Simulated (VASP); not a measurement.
Method: PW91 GGA, VASP's PBE PAW potentials (set 64) (plane waves; VASP).

A VASP calculation is set up with these files.

**POSCAR**
```
TiS2
1
    1.7087196036    -2.9595895447    -0.0000000000
    1.7087196036     2.9595895447     0.0000000000
   -0.0000000000     0.0000000000     6.3660073488
Ti S
1 2
Direct
  0.0000000000   0.0000000000   0.0000000000
  0.3333330000   0.6666670000   0.2226251507
  0.6666670000   0.3333330000   0.7773748493
```

### KPOINTS
```
Regular mesh
0
gamma
 9 9 5
0 0 0
```

### INCAR
```
SYSTEM = TiS2
PREC = Accurate; ENCUT = 520; LREAL = .FALSE.
LASPH = .TRUE.
EDIFF = 1E-6; NELM = 100; ALGO = Normal
LMAXMIX = 4
ISMEAR = 1; SIGMA = 0.1
GGA = 91
IBRION = 2; NSW = 60; ISIF = 3
EDIFFG = -0.02
LWAVE = .FALSE.; LCHARG = .FALSE.
```

POTCAR, in this order: Ti_sv S (PBE.64 set). Program: vasp_std.

The resulting files:

File OSZICAR:
```
       N       E                     dE             d eps       ncg     rms          rms(c)
DAV:   1     0.210514364134E+03    0.21051E+03   -0.11868E+04  1600   0.147E+03
DAV:   2    -0.105855941263E+01   -0.21157E+03   -0.20962E+03  1784   0.376E+02
DAV:   3    -0.232409387822E+02   -0.22182E+02   -0.21350E+02  2496   0.110E+02
DAV:   4    -0.238664244017E+02   -0.62549E+00   -0.62526E+00  2120   0.192E+01
DAV:   5    -0.238935140633E+02   -0.27090E-01   -0.27088E-01  2560   0.331E+00    0.146E+01
DAV:   6    -0.211095408818E+02    0.27840E+01   -0.42325E+01  2240   0.528E+01    0.116E+01
DAV:   7    -0.203107389369E+02    0.79880E+00   -0.22161E+01  2272   0.340E+01    0.587E+00
DAV:   8    -0.200881073598E+02    0.22263E+00   -0.47762E+00  2000   0.172E+01    0.323E+00
DAV:   9    -0.199968152886E+02    0.91292E-01   -0.59087E-01  2024   0.621E+00    0.772E-01
DAV:  10    -0.199955847873E+02    0.12305E-02   -0.43928E-02  2080   0.168E+00    0.392E-01
DAV:  11    -0.200005289746E+02   -0.49442E-02   -0.44056E-02  2368   0.147E+00    0.548E-01
DAV:  12    -0.199956706176E+02    0.48584E-02   -0.28773E-02  2320   0.121E+00    0.625E-02
DAV:  13    -0.199957303137E+02   -0.59696E-04   -0.29056E-04  1728   0.144E-01    0.379E-02
DAV:  14    -0.199957358962E+02   -0.55825E-05   -0.82775E-05  2216   0.737E-02    0.139E-02
DAV:  15    -0.199957390418E+02   -0.31456E-05   -0.23440E-05  2248   0.283E-02    0.592E-03
DAV:  16    -0.199957392942E+02   -0.25246E-06   -0.36656E-06  1536   0.148E-02
   1 F= -.19995739E+02 E0= -.19995565E+02  d E =-.199957E+02
```

**OUTCAR**
```
------------------------ aborting loop because EDIFF is reached ----------------------------------------
  FORCE on cell =-STRESS in cart. coord.  units (eV):
  Direction    XX          YY          ZZ          XY          YZ          ZX
  --------------------------------------------------------------------------------------
  Total       -0.0284956     -0.0284956      0.0488111      0.0000000     -0.0000000     -0.0000000
  in kB       -0.7090691     -0.7090692      1.2145899      0.0000000     -0.0000000     -0.0000000
  external PRESSURE =      -0.0678495 kB  Pullay stress =       0.0000000 kB
  volume of cell :       64.39
      direct lattice vectors                 reciprocal lattice vectors
     1.708719604 -2.959589545  0.000000000     0.292616763 -0.168942346  0.000000000
     1.708719604  2.959589545  0.000000000     0.292616763  0.168942346  0.000000000
     0.000000000  0.000000000  6.366007349     0.000000000  0.000000000  0.157084330
  FREE ENERGIE OF THE ION-ELECTRON SYSTEM (eV)
  ---------------------------------------------------
  free  energy   TOTEN  =       -19.9957392942 eV

  energy  without entropy=      -19.9952151837  energy(sigma->0) =      -19.99556459

 reached required accuracy - stopping structural energy minimisation
```
(Selected blocks of OUTCAR.)

Without a dispersion term in the relaxation, distances and binding between the weakly bound layers, chains or molecules are unreliable, and so is what depends on them.

The compound is TiS2 in the 1T layered structure. It was relaxed first, which changed the volume by +12 %. The start is the result of an earlier pass.
